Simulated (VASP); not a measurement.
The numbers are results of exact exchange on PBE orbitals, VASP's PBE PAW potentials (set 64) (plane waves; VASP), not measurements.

The input files of a VASP run:

### POSCAR
```
C
1
    0.0000000000     1.7835000000     1.7835000000
    1.7835000000     0.0000000000     1.7835000000
    1.7835000000     1.7835000000     0.0000000000
C
2
Direct
  0.0000000000   0.0000000000   0.0000000000
  0.2500000000   0.2500000000   0.2500000000
```

KPOINTS:
```
Automatic mesh
0
Gamma
6 6 6
0 0 0
```

**INCAR**
```
! general
SYSTEM   = C
PREC     = Normal
ENCUT    = 500
LREAL    = .False.   ! projection in real space or not
LASPH    = .True.   ! aspherical one-centre terms
ISYM     = 3

! electronic loop
EDIFF    = 1E-8
NELM     = 1   ! most electronic steps
ALGO     = Eigenval

! smearing
ISMEAR   = 0   ! Gaussian
SIGMA    = 0.01   ! width (eV)

! functional
GGA      = PE   ! PBE
AGGAC    = 0.0
ALDAC    = 0.0
LHFCALC  = .True.
AEXX     = 1.0
PRECFOCK = Normal

! output
LWAVE    = .False.
LCHARG   = .False.
```

POTCAR, in this order: C_GW_new (PBE.64 set). Program: vasp_std. Read from the step before: WAVECAR.

Output of the run:

**OSZICAR**
```
       N       E                     dE             d eps       ncg     rms          rms(c)
EIG:   1    -0.302598119277E+02   -0.30260E+02    0.00000E+00     0   0.000E+00
   1 F= -.30259812E+02 E0= -.30259812E+02  d E =-.948346E-54
```

**OUTCAR**
```
------------------------ aborting loop because EDIFF is reached ----------------------------------------
  volume of cell :       11.35
      direct lattice vectors                 reciprocal lattice vectors
     0.000000000  1.783500000  1.783500000    -0.280347631  0.280347631  0.280347631
     1.783500000  0.000000000  1.783500000     0.280347631 -0.280347631  0.280347631
     1.783500000  1.783500000  0.000000000     0.280347631  0.280347631 -0.280347631
 POSITION                                       TOTAL-FORCE (eV/Angst)
 -----------------------------------------------------------------------------------
      0.00000      0.00000      0.00000        -0.000000     -0.000000     -0.000000
      0.89175      0.89175      0.89175         0.000000      0.000000      0.000000
 -----------------------------------------------------------------------------------
    total drift:                               -0.000000      0.000000      0.000000
  FREE ENERGIE OF THE ION-ELECTRON SYSTEM (eV)
  ---------------------------------------------------
  free  energy   TOTEN  =       -30.2598119277 eV

  energy  without entropy=      -30.2598119277  energy(sigma->0) =      -30.25981193

  exchange ACFDT corr.  =         0.00000000  see jH, gK, PRB 81, 115126
```
(Selected blocks of OUTCAR.)

The energy is that of exact exchange on fixed PBE orbitals and holds no correlation energy.

The compound is C in the diamond structure. The cell was not relaxed at this level. The k-mesh is coarse (spacing up to 0.51 per Å, 2π included), so the numbers may not be converged in it.
